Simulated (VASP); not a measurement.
Calculation: PBE GGA with D3 dispersion (Becke-Johnson damping), VASP's PBE PAW potentials (set 64) (plane waves; VASP).

VASP ran on this input.

File KPOINTS_OPT:
```
k-points along high-symmetry lines
15
Line-mode
Reciprocal
  0.000000   0.000000   0.000000 ! GAMMA
  0.500000   0.000000   0.000000 ! M

  0.500000   0.000000   0.000000 ! M
  0.333333   0.333333   0.000000 ! K

  0.333333   0.333333   0.000000 ! K
  0.000000   0.000000   0.000000 ! GAMMA
```

### KPOINTS
```
Regular mesh
0
Gamma
 12 12 1
0 0 0
```

**POSCAR**
```
WSe2 bilayer
1.0
  3.2870367331   0.0000000000   0.0000000000
 -1.6435183665   2.8466569788   0.0000000000
  0.0000000000   0.0000000000  25.7132342065
W Se
2 4
Cartesian
  1.6435200101   0.9488847107   9.6339363987
 -0.0000016435   1.8977722681  16.0792978078
 -0.0000016435   1.8977722681  11.3194666455
 -0.0000016435   1.8977722681   7.9483456846
  1.6435200101   0.9488847107  17.7648885219
  1.6435200101   0.9488847107  14.3937675610
```

INCAR:
```
SYSTEM = WSe2 bilayer
PREC = Accurate
ENCUT = 400
EDIFF = 1E-6
NELM = 100
ALGO = Normal
LREAL = .FALSE.
LASPH = .TRUE.
ISMEAR = 0
SIGMA = 0.05
GGA = PE
IVDW = 12
LMAXMIX = 6
LWAVE = .FALSE.
LCHARG = .FALSE.
LDIPOL = .TRUE.
IDIPOL = 3
DIPOL = 0.5 0.5 0.5
LVHAR = .TRUE.
LORBIT = 11
ISIF = 2
ISYM = 0
```

POTCAR, in this order: W_sv Se (PBE.64 set). Program: vasp_std.

What VASP printed:

### OUTCAR
```
 ion  position               nearest neighbor table
   1  0.667  0.333  0.375-   3 2.54   3 2.54   3 2.54   4 2.54   4 2.54   4 2.54
   2  0.333  0.667  0.625-   6 2.54   6 2.54   6 2.54   5 2.54   5 2.54   5 2.54
   3  0.333  0.667  0.440-   1 2.54   1 2.54   1 2.54
   4  0.333  0.667  0.309-   1 2.54   1 2.54   1 2.54
   5  0.667  0.333  0.691-   2 2.54   2 2.54   2 2.54
   6  0.667  0.333  0.560-   2 2.54   2 2.54   2 2.54
 Subroutine IBZKPT returns following result:
 Found     74 irreducible k-points:

 Following reciprocal coordinates:
            Coordinates               Weight
  0.000000  0.000000  0.000000      1.000000
  0.083333 -0.000000  0.000000      2.000000
  0.000000  0.083333  0.000000      2.000000
 -0.083333  0.083333  0.000000      2.000000
  0.166667 -0.000000  0.000000      2.000000
  0.000000  0.166667  0.000000      2.000000
 -0.166667  0.166667  0.000000      2.000000
  0.250000 -0.000000  0.000000      2.000000
  0.000000  0.250000  0.000000      2.000000
 -0.250000  0.250000  0.000000      2.000000
  0.333333 -0.000000  0.000000      2.000000
  0.000000  0.333333  0.000000      2.000000
 -0.333333  0.333333  0.000000      2.000000
  0.416667 -0.000000  0.000000      2.000000
  0.000000  0.416667  0.000000      2.000000
 -0.416667  0.416667  0.000000      2.000000
  0.500000 -0.000000  0.000000      1.000000
  0.000000  0.500000  0.000000      1.000000
  0.500000  0.500000  0.000000      1.000000
  0.083333  0.083333  0.000000      2.000000
 -0.083333  0.166667  0.000000      2.000000
 -0.166667  0.083333  0.000000      2.000000
  0.166667  0.083333  0.000000      2.000000
 -0.083333  0.250000  0.000000      2.000000
 -0.250000  0.166667  0.000000      2.000000
 -0.166667  0.250000  0.000000      2.000000
  0.083333  0.166667  0.000000      2.000000
  0.250000 -0.083333  0.000000      2.000000
...
```

### OSZICAR
```
       N       E                     dE             d eps       ncg     rms          rms(c)
DAV:   1     0.421629673678E+03    0.42163E+03   -0.24843E+04  5692   0.120E+03
DAV:   2    -0.140087374811E+02   -0.43564E+03   -0.42657E+03  5904   0.322E+02
DAV:   3    -0.441159635734E+02   -0.30107E+02   -0.29844E+02  5574   0.824E+01
DAV:   4    -0.450939173332E+02   -0.97795E+00   -0.97471E+00  6017   0.151E+01
DAV:   5    -0.451176978481E+02   -0.23781E-01   -0.23756E-01  5681   0.242E+00    0.296E+01
DAV:   6    -0.435783479594E+02    0.15393E+01   -0.10764E+01  5434   0.182E+01    0.107E+01
DAV:   7    -0.433620778481E+02    0.21627E+00   -0.49721E+00  5306   0.918E+00    0.541E+00
DAV:   8    -0.431717275905E+02    0.19035E+00   -0.84097E-01  6065   0.506E+00    0.115E+00
DAV:   9    -0.431736632419E+02   -0.19357E-02   -0.83155E-02  6306   0.141E+00    0.860E-01
DAV:  10    -0.431705830890E+02    0.30802E-02   -0.23097E-02  5930   0.948E-01    0.131E-01
DAV:  11    -0.431703083279E+02    0.27476E-03   -0.21984E-03  5886   0.290E-01    0.137E-01
DAV:  12    -0.431702407747E+02    0.67553E-04   -0.17736E-04  5583   0.680E-02    0.835E-02
DAV:  13    -0.431702214607E+02    0.19314E-04   -0.25283E-04  5656   0.655E-02    0.201E-02
DAV:  14    -0.431702860734E+02   -0.64613E-04   -0.40670E-05  5459   0.274E-02    0.332E-02
DAV:  15    -0.431703525894E+02   -0.66516E-04   -0.19933E-05  4955   0.168E-02    0.253E-02
DAV:  16    -0.431704020918E+02   -0.49502E-04   -0.19853E-05  5862   0.226E-02    0.713E-03
DAV:  17    -0.431704234666E+02   -0.21375E-04   -0.19043E-06  4113   0.589E-03    0.772E-03
DAV:  18    -0.431704450221E+02   -0.21556E-04   -0.19275E-06  4041   0.429E-03    0.532E-03
DAV:  19    -0.431704551184E+02   -0.10096E-04   -0.23762E-06  3924   0.554E-03    0.143E-03
DAV:  20    -0.431704772100E+02   -0.22092E-04   -0.84716E-07  3765   0.270E-03    0.846E-04
DAV:  21    -0.431704856945E+02   -0.84844E-05   -0.31003E-07  3662   0.131E-03    0.100E-03
DAV:  22    -0.431704917444E+02   -0.60500E-05   -0.29306E-07  3578   0.121E-03    0.316E-04
DAV:  23    -0.431704949235E+02   -0.31790E-05   -0.19401E-07  3459   0.852E-04    0.236E-04
DAV:  24    -0.431704956031E+02   -0.67965E-06   -0.35431E-08  3008   0.391E-04
   1 F= -.45576708E+02 E0= -.45576708E+02  d E =-.387372E-13
       N       E                     dE             ncg
```

OUTCAR:
```
------------------------ aborting loop because EDIFF is reached ----------------------------------------
 Edisp (eV)   -2.40621
  FORCE on cell =-STRESS in cart. coord.  units (eV):
  Direction    XX          YY          ZZ          XY          YZ          ZX
  --------------------------------------------------------------------------------------
  Total      -0.18873    -0.18866    -0.13496     0.00005     0.00000    -0.00000
  in kB      -1.25679    -1.25630    -0.89868     0.00033     0.00000    -0.00001
  external pressure =       -1.14 kB  Pullay stress =        0.00 kB
  volume of cell :      240.60
      direct lattice vectors                 reciprocal lattice vectors
     3.287036733  0.000000000  0.000000000     0.304225380  0.175644626  0.000000000
    -1.643518366  2.846656979  0.000000000     0.000000000  0.351289252  0.000000000
     0.000000000  0.000000000 25.713234207     0.000000000  0.000000000  0.038890479
 POSITION                                       TOTAL-FORCE (eV/Angst)
 -----------------------------------------------------------------------------------
      1.64352      0.94888      9.63394        -0.000060      0.000036      0.012945
     -0.00000      1.89777     16.07930         0.000060     -0.000036     -0.012943
     -0.00000      1.89777     11.31947         0.000030     -0.000018      0.015713
     -0.00000      1.89777      7.94835         0.000030     -0.000018     -0.006513
      1.64352      0.94888     17.76489        -0.000030      0.000018      0.006510
      1.64352      0.94888     14.39377        -0.000030      0.000018     -0.015712
 -----------------------------------------------------------------------------------
    total drift:                               -0.000000      0.000000      0.000006
  FREE ENERGIE OF THE ION-ELECTRON SYSTEM (eV)
  ---------------------------------------------------
  free  energy   TOTEN  =       -45.5767075016 eV

  energy  without entropy=      -45.5767075016  energy(sigma->0) =      -45.57670750

 total charge

# of ion       s       p       d       tot
------------------------------------------
    1        2.309   6.277   3.372  11.958
    2        2.309   6.277   3.372  11.958
    3        1.477   2.351   0.070   3.898
    4        1.474   2.353   0.068   3.896
    5        1.474   2.353   0.068   3.896
    6        1.477   2.351   0.070   3.898
--------------------------------------------------
tot         10.520  21.962   7.021  39.503
```
(Selected blocks of OUTCAR.)

The cell holds a wide vacuum, so values per volume refer to the whole cell.

The cell is a sheet with vacuum, built from a generated structure.
